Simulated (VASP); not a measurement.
A convergence study with VASP on Li2O (antifluorite): a few settings are varied, all else stays as given below, so the limit is that of these other settings. The cell's lengths are 1 % over those of the tabulated start and one atom is moved, so it is off equilibrium.

```
CELL_PARAMETERS angstrom
      0.00000     2.33310     2.33310
      2.33310     0.00000     2.33310
      2.33310     2.33310     0.00000
ATOMIC_POSITIONS crystal
  Li 0.25000 0.25000 0.25000
  Li 0.75000 0.75000 0.75000
  O  0.98701 0.01299 0.01299
```

The numbers are results of PBE GGA, VASP's PBE PAW potentials (set 64) (plane waves; VASP), not measurements. The last row used: 900 eV cut-off, 7×7×7 Γ-centred mesh, Gaussian smearing of 0.050 eV, potentials Li_sv O_h.

Gaps are read on the run's mesh, which can miss a band edge. Energies of different potentials or hybrids have different zeros.

```
setting                        E (eV/atom)  pressure (GPa)  largest force (eV/Å)  gap on the mesh (eV)  plane waves
-----------------------------  -----------  --------------  --------------------  --------------------  -----------
ENCUT = 300, POTCAR Li_sv O        -5.0689          -41.55                 0.226                 4.928          307
ENCUT = 400, POTCAR Li_sv O              ?               ?                     ?                 5.030          471
ENCUT = 520, POTCAR Li_sv O        -4.7786           -1.83                 0.279                 5.050          701
ENCUT = 700, POTCAR Li_sv O        -4.7811           -2.28                 0.277                 5.045         1078
ENCUT = 900, POTCAR Li_sv O        -4.7818           -1.79                 0.274                 5.037         1580
ENCUT = 300, POTCAR Li O           -4.8218          -30.27                 0.263                 5.094          307
ENCUT = 400, POTCAR Li O           -4.7751           -5.11                 0.274                 5.051          471
ENCUT = 520, POTCAR Li O           -4.7676           -1.42                 0.271                 5.049          701
ENCUT = 700, POTCAR Li O           -4.7695           -1.60                 0.271                 5.052         1078
ENCUT = 900, POTCAR Li O           -4.7699           -1.36                 0.270                 5.052         1580
ENCUT = 300, POTCAR Li_sv O_s      -5.0450          -13.93                 0.348                 4.857          307
ENCUT = 400, POTCAR Li_sv O_s      -4.7842           -7.01                 0.273                 5.029          471
ENCUT = 520, POTCAR Li_sv O_s      -4.7799           -1.90                 0.276                 5.055          701
ENCUT = 700, POTCAR Li_sv O_s      -4.7806           -2.02                 0.274                 5.047         1078
ENCUT = 900, POTCAR Li_sv O_s            ?               ?                 0.274                     ?         1580
ENCUT = 300, POTCAR Li_sv O_h      -4.5074         -170.23                 0.082                 4.350          307
ENCUT = 400, POTCAR Li_sv O_h      -4.5369         -106.92                 0.630                 4.598          471
ENCUT = 520, POTCAR Li_sv O_h      -4.6954          -47.14                 0.260                 4.951          701
ENCUT = 700, POTCAR Li_sv O_h      -4.7736          -10.22                 0.264                 5.030         1078
ENCUT = 900, POTCAR Li_sv O_h      -4.7818           -2.19                 0.274                 5.035         1580
```

Task: Some entries are withheld; supply them.

Result: 
- ENCUT = 400, POTCAR Li_sv O, E (eV/atom): -4.7997
- ENCUT = 400, POTCAR Li_sv O, pressure (GPa): -9.84
- ENCUT = 400, POTCAR Li_sv O, largest force (eV/Å): 0.330
- ENCUT = 900, POTCAR Li_sv O_s, E (eV/atom): -4.7813
- ENCUT = 900, POTCAR Li_sv O_s, pressure (GPa): -1.76
- ENCUT = 900, POTCAR Li_sv O_s, gap on the mesh (eV): 5.038

Left out are rungs that failed or repeat a setting and relaxations that didn't move; long series are thinned to 24 rows.

The compound is Li2O in the antifluorite structure. The cell was not relaxed at this level, it is distorted from the ideal structure.
